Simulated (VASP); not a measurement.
Given:

```
Fe2O3
1.0
    4.64044    -2.31713     0.06947
    4.64044     2.31713     0.06947
    3.42615     0.00000     3.89476
Fe O
4 6
Direct
  0.84679   0.84679   0.84679
  0.34679   0.34679   0.34679
  0.15321   0.15321   0.15321
  0.65321   0.65321   0.65321
  0.43745   0.06255   0.75000
  0.06255   0.75000   0.43745
  0.56255   0.93745   0.25000
  0.25000   0.56255   0.93745
  0.93745   0.25000   0.56255
  0.75000   0.43745   0.06255
```
Starting moments (μB, in the order of the record's atoms Fe Fe Fe Fe O O O O O O): 1.1 -1.1 1.1 -1.1 0.0 0.0 0.0 0.0 0.0 0.0.

Calculation: LDA (Ceperley-Alder, Perdew-Zunger), VASP's LDA PAW potentials (set 64) (plane waves; VASP). Settings: 520 eV cut-off, 9×9×9 Γ-centred mesh, tetrahedra with Blöchl corrections, potentials Fe O.

The cores are frozen, which limits the accuracy of field gradients.

Problem. Give the principal components of the electric field gradient (V/Å²) and the asymmetry η at each nucleus.

Solution. 
```json
[
 {"atom": "Fe1", "Vxx": "-14.2", "Vyy": "-14.2", "Vzz": "28.4", "η": "0.00"},
 {"atom": "Fe2", "Vxx": "-14.2", "Vyy": "-14.2", "Vzz": "28.4", "η": "0.00"},
 {"atom": "Fe3", "Vxx": "-14.2", "Vyy": "-14.2", "Vzz": "28.4", "η": "0.00"},
 {"atom": "Fe4", "Vxx": "-14.2", "Vyy": "-14.2", "Vzz": "28.4", "η": "0.00"},
 {"atom": "O5", "Vxx": "32.1", "Vyy": "19.6", "Vzz": "-51.7", "η": "0.24"},
 {"atom": "O6", "Vxx": "32.1", "Vyy": "19.6", "Vzz": "-51.7", "η": "0.24"},
 {"atom": "O7", "Vxx": "32.1", "Vyy": "19.6", "Vzz": "-51.7", "η": "0.24"},
 {"atom": "O8", "Vxx": "32.1", "Vyy": "19.6", "Vzz": "-51.7", "η": "0.24"},
 {"atom": "O9", "Vxx": "32.1", "Vyy": "19.6", "Vzz": "-51.7", "η": "0.24"},
 {"atom": "O10", "Vxx": "32.1", "Vyy": "19.6", "Vzz": "-51.7", "η": "0.24"}
]
```

The compound is Fe2O3 in the corundum structure. It was relaxed first, which changed the volume by -18 %. The small moments and the strong contraction point to a collapsed low-spin state. Real hematite is a high-spin antiferromagnet at ambient pressure, so these field gradients shouldn't be taken for those of hematite.
